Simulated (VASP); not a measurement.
# CoSn with PBE: from relaxation to properties, part 3 of 9

Aim: relax CoSn with PBE, compute its properties on that cell and hold them against experiment. The start is a computed cell from the Materials Project.

VASP 6.6.1, plane waves and PAW; the level of theory is named at each step.

So far. Step 3 (Magnetic order: antiferromagnetic within the cell): The energy lies +0.0 meV an atom from the first pattern, a difference of sampling, since both runs hold the same state. The moments fall under 0.1 μB, and the mesh shows no gap. Step 4 (Magnetic order: antiferromagnetic, q = (0, 0, 1/2)): The energy lies +0.0 meV an atom from the first pattern, a difference of sampling, since both runs hold the same state. The moments fall under 0.1 μB, and the mesh shows no gap.

**5. Magnetic order: antiferromagnetic, q = (1/2, 1/2, 1/2)**

Level of this step: PBE, spin-polarised from an antiferromagnetic start; plane waves and PAW (Co, Sn_d) (VASP).

Next, a pattern with opposite moments, which needs a doubled cell; q is given in the reciprocal vectors of the primitive cell.

The input, INCAR:

```
SYSTEM = CoSn
PREC = Accurate
ENCUT = 400
EDIFF = 1E-06
NELM = 100
ISMEAR = 1
SIGMA = 0.2
LREAL = .FALSE.
ALGO = Normal
GGA = PE
NBANDS = 91
ISPIN = 2
MAGMOM = 2 -2 2 -2 2 -2 0 0 0 0 0 0
LASPH = .TRUE.
LMAXMIX = 4
LORBIT = 11
LWAVE = .FALSE.
LCHARG = .FALSE.
KPAR = 8
ISIF = 2
```

The input, POSCAR:

```
CoSn
1.0
    2.6230199638      4.5432038466      0.0000000000
    5.2460399276      0.0000000000      4.1875903000
    5.2460399276      0.0000000000     -4.1875903000
Co Sn
6 6
Direct
    0.5000000000      0.7500000000      0.7500000000
    0.5000000000      0.2500000000      0.2500000000
    0.5000000000      0.0000000000      0.0000000000
    0.5000000000      0.5000000000      0.5000000000
    0.0000000000      0.2500000000      0.2500000000
    0.0000000000      0.7500000000      0.7500000000
    0.3333333300      0.4166666700      0.9166666700
    0.3333333300      0.9166666700      0.4166666700
    0.6666666700      0.0833333300      0.5833333300
    0.6666666700      0.5833333300      0.0833333300
    0.0000000000      0.0000000000      0.0000000000
    0.0000000000      0.5000000000      0.5000000000
```

The input, KPOINTS:

```
Automatic mesh
0
Gamma
5 5 5
0 0 0
```

Potentials, in the order of the species: Co and Sn_d (PBE family, release 64).

Run with:

```sh
$ mpirun -np 8 vasp_std
```

What it wrote:

```text
[... set-up lines as in an earlier step ...]
 entering main loop
       N       E                     dE             d eps       ncg     rms          rms(c)
DAV:   1     0.145680385951E+04    0.14568E+04   -0.49781E+04 10036   0.211E+03
DAV:   2     0.213680428691E+03   -0.12431E+04   -0.11937E+04  9828   0.587E+02
DAV:   3    -0.501371161838E+02   -0.26382E+03   -0.24951E+03  9923   0.232E+02
DAV:   4    -0.698786431683E+02   -0.19742E+02   -0.19388E+02 11075   0.727E+01
DAV:   5    -0.704225555580E+02   -0.54391E+00   -0.54291E+00 11511   0.120E+01    0.238E+01
DAV:   6    -0.767695670635E+02   -0.63470E+01   -0.60773E+01 12509   0.561E+01    0.281E+01
DAV:   7    -0.665718267854E+02    0.10198E+02   -0.33343E+01 11073   0.466E+01    0.832E+00
DAV:   8    -0.701057639335E+02   -0.35339E+01   -0.12823E+01 12868   0.357E+01    0.216E+01
DAV:   9    -0.663729805653E+02    0.37328E+01   -0.49381E+00 11188   0.288E+01    0.287E+00
DAV:  10    -0.664030057262E+02   -0.30025E-01   -0.10375E+00 11003   0.513E+00    0.120E+00
DAV:  11    -0.664062675346E+02   -0.32618E-02   -0.63937E-02 10623   0.142E+00    0.726E-01
DAV:  12    -0.664079425582E+02   -0.16750E-02   -0.13108E-02 14307   0.840E-01    0.261E-01
DAV:  13    -0.664084582599E+02   -0.51570E-03   -0.40760E-03 13011   0.463E-01    0.124E-01
DAV:  14    -0.664086248735E+02   -0.16661E-03   -0.84346E-04 10453   0.170E-01    0.642E-02
DAV:  15    -0.664086717303E+02   -0.46857E-04   -0.25266E-04 14320   0.101E-01    0.404E-02
DAV:  16    -0.664086846933E+02   -0.12963E-04   -0.73887E-05 11947   0.455E-02    0.210E-02
DAV:  17    -0.664086871181E+02   -0.24248E-05   -0.20174E-05 10418   0.227E-02    0.106E-02
DAV:  18    -0.664086869557E+02    0.16242E-06   -0.95519E-06  8256   0.189E-02
   1 F= -.66408687E+02 E0= -.66428768E+02  d E =0.602439E-01  mag=    -0.0000
```

Run time: 80 s. Hardware: 8 MPI ranks of Intel Xeon 6975P-C (Granite Rapids), shared host; peak memory 5.1 GiB; 11 min of CPU time.

OUTCAR, selected parts (step 5):

```text
   k-points           NKPTS =     27   k-points in BZ     NKDIM =     27   number of bands    NBANDS=     91

   ENCUT  =  400.0 eV  29.40 Ry    5.42 a.u.   8.55 10.95 10.95*2*pi/ulx,y,z

   NELECT =     138.0000    total number of electrons

 E-fermi :  10.1436

 spin component 1
 k-point     1 :       0.0000    0.0000    0.0000
  band No.  band energies     occupation
    ...
     66       9.7314      1.00653
     67       9.7534      1.00934
     68       9.7551      1.00958
     69       9.7703      1.01200
     70      10.0422      0.87384
     71      10.6032     -0.00272
     72      10.7047     -0.00027
     73      10.8190     -0.00001
     74      11.4607     -0.00000
     75      11.5689     -0.00000
    ...

 k-point     2 :       0.2000    0.0000    0.0000
  band No.  band energies     occupation
    ...
     66       9.7248      1.00583
     67       9.7445      1.00811
     68       9.8379      1.02637
     69      10.0257      0.91535
     70      10.0451      0.86600
     71      10.7363     -0.00011
     72      11.0021     -0.00000
     73      11.2460     -0.00000
     74      11.7870     -0.00000
     75      12.1598     -0.00000
    ...

  Total        4.6149133      4.6100022      4.4209389     -0.0042531      0.0000000      0.0000000
  in kB       37.0412929     37.0018741     35.4843699     -0.0341376      0.0000000      0.0000000
  external PRESSURE =      36.5091790 kB  Pullay stress =       0.0000000 kB

 POSITION                                       TOTAL-FORCE (eV/Angst)
 -----------------------------------------------------------------------------------
      9.18057      2.27160      0.00000         0.000007     -0.000001      0.000000
      3.93453      2.27160      0.00000         0.000007     -0.000001      0.000000
      1.31151      2.27160      0.00000         0.000002      0.000004      0.000000
      6.55755      2.27160      0.00000         0.000002      0.000004      0.000000
      2.62302      0.00000      0.00000        -0.000004      0.000005      0.000000
      7.86906      0.00000      0.00000        -0.000004      0.000005      0.000000
      7.86906      1.51440     -2.09380        -0.000099      0.000047      0.000000
      7.86906      1.51440      2.09380        -0.000099      0.000047      0.000000
      5.24604      3.02880     -2.09380         0.000091     -0.000062      0.000000
      5.24604      3.02880      2.09380         0.000091     -0.000062      0.000000
      0.00000      0.00000      0.00000         0.000004      0.000007      0.000000
      5.24604      0.00000      0.00000         0.000004      0.000007      0.000000
 -----------------------------------------------------------------------------------
    total drift:                               -0.000008     -0.000013      0.000000

  FREE ENERGIE OF THE ION-ELECTRON SYSTEM (eV)
  ---------------------------------------------------
  free  energy   TOTEN  =       -66.4086869557 eV

  energy  without entropy=      -66.4689308918  energy(sigma->0) =      -66.42876827

 magnetization (x)
# of ion       s       p       d       tot
------------------------------------------
    1        0.000   0.000   0.000   0.000
    2       -0.000  -0.000  -0.000  -0.000
    3       -0.000   0.000  -0.000  -0.000
    4        0.000  -0.000   0.000   0.000
    5        0.000   0.000   0.000   0.000
    6       -0.000  -0.000  -0.000  -0.000
    7        0.000   0.000   0.000   0.000
    8        0.000   0.000   0.000   0.000
    9        0.000   0.000   0.000   0.000
   10        0.000   0.000   0.000   0.000
   11       -0.000   0.000  -0.000  -0.000
   12        0.000  -0.000   0.000   0.000
--------------------------------------------------
tot          0.000   0.000   0.000   0.000

[... 15 further parts left out ...]
```

At this level the cell is under a pressure of 3.7 GPa, so at these settings it is away from equilibrium.

This step gave:

| Property | Result |
| --- | --- |
| irreducible k-points | 27 |
| symmetry operations | 4 |
| free energy (TOTEN) | -66.4087 eV |
| energy at zero smearing | -66.4288 eV |
| Fermi energy | 10.14 eV |
| pressure | 3.651 GPa |

The energy lies -6.7 meV an atom from the first pattern, a difference of sampling, since both runs hold the same state. The moments fall under 0.1 μB, and the mesh shows no gap.

**6. Magnetic order: antiferromagnetic, q = (1/2, 1/2, 0)**

Next, a pattern with opposite moments, which needs a doubled cell; q is given in the reciprocal vectors of the primitive cell.

INCAR is that of step 5.

The input, POSCAR:

```
CoSn
1.0
   10.4920798552      0.0000000000      0.0000000000
    2.6230199638      4.5432038466      0.0000000000
    0.0000000000      0.0000000000      4.1875903000
Co Sn
6 6
Direct
    0.7500000000      0.5000000000      0.0000000000
    0.2500000000      0.5000000000      0.0000000000
    0.0000000000      0.5000000000      0.0000000000
    0.5000000000      0.5000000000      0.0000000000
    0.2500000000      0.0000000000      0.0000000000
    0.7500000000      0.0000000000      0.0000000000
    0.1666666700      0.3333333300      0.5000000000
    0.6666666700      0.3333333300      0.5000000000
    0.8333333300      0.6666666700      0.5000000000
    0.3333333300      0.6666666700      0.5000000000
    0.0000000000      0.0000000000      0.0000000000
    0.5000000000      0.0000000000      0.0000000000
```

The input, KPOINTS:

```
Automatic mesh
0
Gamma
5 5 6
0 0 0
```

Run with:

```sh
$ mpirun -np 8 vasp_std
```

What it wrote:

```text
[... set-up lines as in an earlier step ...]
 entering main loop
       N       E                     dE             d eps       ncg     rms          rms(c)
DAV:   1     0.146313171391E+04    0.14631E+04   -0.49784E+04 13475   0.211E+03
DAV:   2     0.215434759199E+03   -0.12477E+04   -0.11970E+04 13104   0.589E+02
DAV:   3    -0.498936602929E+02   -0.26533E+03   -0.25096E+03 13206   0.233E+02
DAV:   4    -0.696858006094E+02   -0.19792E+02   -0.19445E+02 14739   0.728E+01
DAV:   5    -0.702327350284E+02   -0.54693E+00   -0.54587E+00 15322   0.120E+01    0.242E+01
DAV:   6    -0.767033768113E+02   -0.64706E+01   -0.58083E+01 16965   0.559E+01    0.281E+01
DAV:   7    -0.667156613569E+02    0.99877E+01   -0.34120E+01 14763   0.509E+01    0.111E+01
DAV:   8    -0.724253080569E+02   -0.57096E+01   -0.19226E+01 16769   0.453E+01    0.272E+01
DAV:   9    -0.662548839234E+02    0.61704E+01   -0.67723E+00 15318   0.323E+01    0.341E+00
DAV:  10    -0.663334432686E+02   -0.78559E-01   -0.13675E+00 14345   0.550E+00    0.181E+00
DAV:  11    -0.663363415693E+02   -0.28983E-02   -0.11898E-01 14731   0.304E+00    0.143E+00
DAV:  12    -0.663367669121E+02   -0.42534E-03   -0.28223E-02 16399   0.170E+00    0.446E-01
DAV:  13    -0.663385197324E+02   -0.17528E-02   -0.10160E-02 15086   0.642E-01    0.228E-01
DAV:  14    -0.663389836937E+02   -0.46396E-03   -0.21404E-03 15980   0.278E-01    0.136E-01
DAV:  15    -0.663392476385E+02   -0.26394E-03   -0.11088E-03 18191   0.211E-01    0.807E-02
DAV:  16    -0.663393320721E+02   -0.84434E-04   -0.25941E-04 17389   0.977E-02    0.525E-02
DAV:  17    -0.663393652579E+02   -0.33186E-04   -0.12561E-04 18593   0.643E-02    0.275E-02
DAV:  18    -0.663393763774E+02   -0.11119E-04   -0.80785E-05 17139   0.494E-02    0.156E-02
DAV:  19    -0.663393793362E+02   -0.29588E-05   -0.26454E-05 15012   0.276E-02    0.637E-03
DAV:  20    -0.663393802915E+02   -0.95527E-06   -0.61332E-06 11383   0.121E-02
   1 F= -.66339380E+02 E0= -.66347402E+02  d E =0.240643E-01  mag=     0.0000
```

Wall time 1.8 min (8 MPI ranks); peak memory 5.8 GiB; 14 min of CPU time.

From OUTCAR (step 6):

```text
   k-points           NKPTS =     36   k-points in BZ     NKDIM =     36   number of bands    NBANDS=     91

   ENCUT  =  400.0 eV  29.40 Ry    5.42 a.u.  17.11  8.55  6.83*2*pi/ulx,y,z

   NELECT =     138.0000    total number of electrons

 E-fermi :  10.1395

 spin component 1
 k-point     1 :       0.0000    0.0000    0.0000
  band No.  band energies     occupation
    ...
     63       9.7235      1.00611
     64       9.7381      1.00781
     65       9.7444      1.00864
     66       9.7513      1.00962
     67       9.7534      1.00994
     68      10.6984     -0.00028
     69      10.8102     -0.00001
     70      10.9081     -0.00000
     71      11.1976     -0.00000
     72      11.5671     -0.00000
    ...

 k-point     2 :       0.2000   -0.0000    0.0000
  band No.  band energies     occupation
    ...
     63       9.7384      1.00785
     64       9.7477      1.00910
     65       9.7598      1.01094
     66       9.7816      1.01484
     67       9.8174      1.02256
     68      10.6991     -0.00028
     69      10.8413     -0.00000
     70      10.8854     -0.00000
     71      10.9684     -0.00000
     72      11.6118     -0.00000
    ...

  Total        4.6032679      4.6173338      4.8247253      0.0121814      0.0000000     -0.0000000
  in kB       36.9478216     37.0607207     38.7253344      0.0977735      0.0000000     -0.0000000
  external PRESSURE =      37.5779589 kB  Pullay stress =       0.0000000 kB

 POSITION                                       TOTAL-FORCE (eV/Angst)
 -----------------------------------------------------------------------------------
      9.18057      2.27160      0.00000         0.000004      0.000002     -0.000000
      3.93453      2.27160      0.00000         0.000004      0.000002     -0.000000
      1.31151      2.27160      0.00000        -0.000000     -0.000001     -0.000000
      6.55755      2.27160      0.00000        -0.000000     -0.000001     -0.000000
      2.62302      0.00000      0.00000        -0.000000      0.000005     -0.000000
      7.86906      0.00000      0.00000        -0.000000      0.000005     -0.000000
      2.62302      1.51440      2.09380        -0.000252      0.000141      0.000000
      7.86906      1.51440      2.09380        -0.000252      0.000141      0.000000
     10.49208      3.02880      2.09380         0.000248     -0.000148     -0.000000
      5.24604      3.02880      2.09380         0.000248     -0.000148     -0.000000
      0.00000      0.00000      0.00000         0.000000      0.000000     -0.000000
      5.24604      0.00000      0.00000         0.000000      0.000000     -0.000000
 -----------------------------------------------------------------------------------
    total drift:                               -0.000004     -0.000006     -0.000000

  FREE ENERGIE OF THE ION-ELECTRON SYSTEM (eV)
  ---------------------------------------------------
  free  energy   TOTEN  =       -66.3393802915 eV

  energy  without entropy=      -66.3634446173  energy(sigma->0) =      -66.34740173

 magnetization (x)
# of ion       s       p       d       tot
------------------------------------------
    1       -0.000  -0.000  -0.000  -0.000
    2        0.000   0.000   0.000   0.000
    3        0.000   0.000   0.000   0.000
    4       -0.000  -0.000  -0.000  -0.000
    5       -0.000  -0.000  -0.000  -0.000
    6        0.000   0.000   0.000   0.000
    7       -0.000  -0.000  -0.000  -0.000
    8        0.000   0.000   0.000   0.000
    9       -0.000  -0.000  -0.000  -0.000
   10        0.000   0.000   0.000   0.000
   11       -0.000  -0.000  -0.000  -0.000
   12        0.000   0.000   0.000   0.000
--------------------------------------------------
tot          0.000   0.000   0.000   0.000

[... 1 part as in an earlier step ...]

[... 14 further parts left out ...]
```

Numbers from this step:

```
SCF cycles              : 20
irreducible k-points    : 36
free energy (TOTEN)     : -66.3394 eV
energy at zero smearing : -66.3474 eV
pressure                : 3.758 GPa
```

The energy lies +0.1 meV an atom from the first pattern, a difference of sampling, since both runs hold the same state. The moments fall under 0.1 μB, and the mesh shows no gap.

**7. The orders side by side**

This step: collinear orders at PBE; plane waves and PAW (VASP 6.6.1).

No new run; the numbers come from the runs before.

Patterns, by row:

| start | atoms | energy less that of the first (meV/atom) | largest site moment (μB) | end state |
| --- | --- | --- | --- | --- |
| ferromagnetic | 6 | 0 | 0 | non-magnetic |
| antiferromagnetic within the cell | 6 | 0 | 0 | non-magnetic |
| antiferromagnetic, q = (0, 0, 1/2) | 12 | 0 | 0 | non-magnetic |
| antiferromagnetic, q = (1/2, 1/2, 1/2) | 12 | -6.7 | 0 | non-magnetic |
| antiferromagnetic, q = (1/2, 1/2, 0) | 12 | 0.1 | 0 | non-magnetic |

All patterns lost their moments. Runs that ended non-magnetic differ by up to 6.8 meV an atom among themselves, which is the error from the unlike meshes of the cells. The session goes on with moments started at or near zero.

(Continued in part 4 of 9.)

[Lines on the potential files, build, host, timing and source positions are cut from VASP's logs without a mark.]

[Logs are printed without paths, hosts, clocks, repeated set-up lines and the standing remarks that a program may print on its own settings, such as how far it seeks lower states.]

[Hosts, paths, dates, database ids (printed as entryN), source tags and the programs' standing remarks are cut or masked in the printed files.]

[A measured line is paired with the nearest computed mode of its activity, which favours agreement.]

[In band tables of VASP the shares of atoms and orbitals are scaled to a sum of 1 inside the atoms' spheres.]
